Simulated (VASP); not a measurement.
**TaAgS2: single point with PBE**

The system is TaAgS2.

```xyz
4
Lattice="3.6318 0.0000 0.0000 -1.8159 3.1452 0.0000 0.0000 0.0000 7.4146" Properties=species:S:1:pos:R:3 pbc="T T T"
Ta    0.0000    0.0000    0.0000
Ag    0.0000    0.0000    3.7073
S     0.0000    2.0968    3.7073
S     1.8159    1.0484    3.7073
```

The cell was built by a generator and needn't be a form met in nature.

The cell isn't the ideal one: random cell by space group and Wyckoff sites (P6/mmm, No. 191).

- Program: VASP 6.6.1
- Task: single point
- Functional: PBE
- Potentials or basis: VASP PAW PBE potentials, release 64 (Ta_pv, Ag, S)
- Cutoff: 520 eV
- k mesh: 6 × 6 × 4
- Occupations: gaussian, width 0.1 eV
- Spin: no spin polarisation
- Dipole correction: no
- Further INCAR settings: ALGO = Normal; EDIFF = 1e-06; NBANDS = 25

| Property | Result |
| --- | --- |
| Pressure | 59.5 GPa |
| Band gap on the k mesh | none (metal or under the smearing width) |

Stress tensor (GPa, compression positive):
```
90.60  0.00  0.00
 0.00 90.60  0.00
 0.00  0.00 -2.78
```

Levels at points of the mesh, in eV from the Fermi level:
```tsv
k point	band 13	band 14	band 15	band 16	band 17	band 18	band 19	band 20	band 21	band 22
(0.00, 0.00, 0.00)	-3.66	-3.66	-2.31	-2.31	-0.28	0.29	0.45	0.45	1.50	1.50
(0.50, 0.00, 0.00)	-3.13	-3.05	-1.76	-0.28	0.38	0.59	1.09	1.49	2.51	2.62
(0.00, 0.00, 0.50)	-3.66	-3.66	-2.31	-2.31	-0.09	0.28	0.44	0.44	0.58	1.50
(0.50, 0.00, 0.50)	-3.09	-3.01	-1.63	-0.69	-0.01	1.09	1.19	1.42	2.51	3.32
```

It took 49 s on 1 thread of Intel(R) Xeon(R) Platinum 8488C (Sapphire Rapids) (shared host), peak memory 0.22 GiB.

Caveat: the pressure on the cell as given is tens of GPa; this functional lacks dispersion, which binds the layers, so the pressure and a relaxed spacing across them are unreliable. Spin-orbit coupling is left out, which matters for the levels of Ta.
